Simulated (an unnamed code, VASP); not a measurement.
Two plane-wave programs on SiCCl2

The input INCAR:

```
SYSTEM = SiCCl2
PREC = Accurate ; ENCUT = 520
EDIFF = 1E-6 ; ISMEAR = 0
SIGMA = 0.05 ; LREAL = .FALSE.
LASPH = .TRUE. ; NELM = 100
ALGO = Fast ; ISIF = 2
LWAVE = .FALSE. ; LCHARG = .FALSE.
LDIPOL = .TRUE. ; IDIPOL = 3
DIPOL = 0.5 0.5 0.401 ; GGA = PE
IVDW = 12 ; NBANDS = 32
```

KPOINTS

```
regular mesh
0
G
  9 9 1
  0 0 0
```

The input POSCAR:

```
SiCCl2
1.0
    3.2496470924      0.0000000000      0.0000000000
   -1.6248235462      2.8142769353      0.0000000000
    0.0000000000      0.0000000000     26.3389905472
C Si Cl
2 2 4
Direct
    0.3333333333      0.6666666667      0.2691240042
    0.6666666667      1.3333333333      0.5568911173
    0.6666666667      0.3333333333      0.2483424511
    1.0000000000      1.0000000000      0.5361095643
    0.3333333333      0.6666666667      0.3386422596
    0.6666666667      0.3333333333      0.1708493722
    0.6666666667      1.3333333333      0.6264093727
    1.0000000000      1.0000000000      0.4586164854
```

Input for the unnamed code:

```yaml
crystal:
  lattice:
    - [3.2496470924, 0.0, 0.0]
    - [-1.6248235462, 2.8142769353, 0.0]
    - [0.0, 0.0, 26.3389905472]
  atoms:
    - { symbol: C, position: [0.3333333333, 0.6666666667, 0.2691240042] }
    - { symbol: Si, position: [0.6666666667, 0.3333333333, 0.2483424511] }
    - { symbol: Cl, position: [0.3333333333, 0.6666666667, 0.3386422596] }
    - { symbol: Cl, position: [0.6666666667, 0.3333333333, 0.1708493722] }
    - { symbol: C, position: [0.6666666667, 1.3333333333, 0.5568911173] }
    - { symbol: Si, position: [1.0, 1.0, 0.5361095643] }
    - { symbol: Cl, position: [0.6666666667, 1.3333333333, 0.6264093727] }
    - { symbol: Cl, position: [1.0, 1.0, 0.4586164854] }
basis:
  ecutwfc: 420
kpoints:
  mp_grid: { grid: [9, 9, 1] }
hamiltonian:
  xc: pbe
  dispersion: d3bj
scf:
  occupations: { method: gaussian, width: 0.05 }
output:
  forces: true
  eigenvalues: true
efield:
  axis: 3
  dipole_correction: true
  ramp_width: 0.04
```

Alike in both runs: task single point; functional PBE; dispersion D3(BJ); k mesh 9 × 9 × 1; occupations gaussian, width 0.05 eV; no spin polarisation.

```csv
,VASP,unnamed code
version,VASP 6.6.1,unnamed code
potentials or method,"VASP PAW PBE potentials, release 64 (C, Si, Cl)","scalar-relativistic, plane waves, PAW"
plane-wave cutoff (eV),520,420
valence electrons in the cell,44,44
```

The unnamed code gave:

```
gap on the k mesh at the Fermi level (eV) : 2.02
least direct gap on the mesh (eV)         : 2.02
rms of the force components (eV/Å)        : 0.008
```

Which values does VASP return?

gap on the k mesh at the Fermi level (eV): 2.04; least direct gap on the mesh (eV): 2.04; rms of the force components (eV/Å): 0.037.

With one functional, cell and mesh, what is left measures potentials, basis and numerics.

Time and hardware:

|  | unnamed code | VASP |
| --- | --- | --- |
| wall time | 11 s | not given |
| run on | 1 thread | 1 core |
| processor | Arm Neoverse V1 | Intel Xeon Platinum 8488C (Sapphire Rapids) |
| launch command | `dft run input.yaml --threads 1 --pin off --max-ram 3072MiB --backend cpu --events-out ev --progress --plain --runs-dir out` | `mpirun -np 1 vasp_std > vasp.out` |

Each run was timed once on a host shared with other jobs, which can slow it. A time includes anything else that the run computed. The unnamed code was a development build.
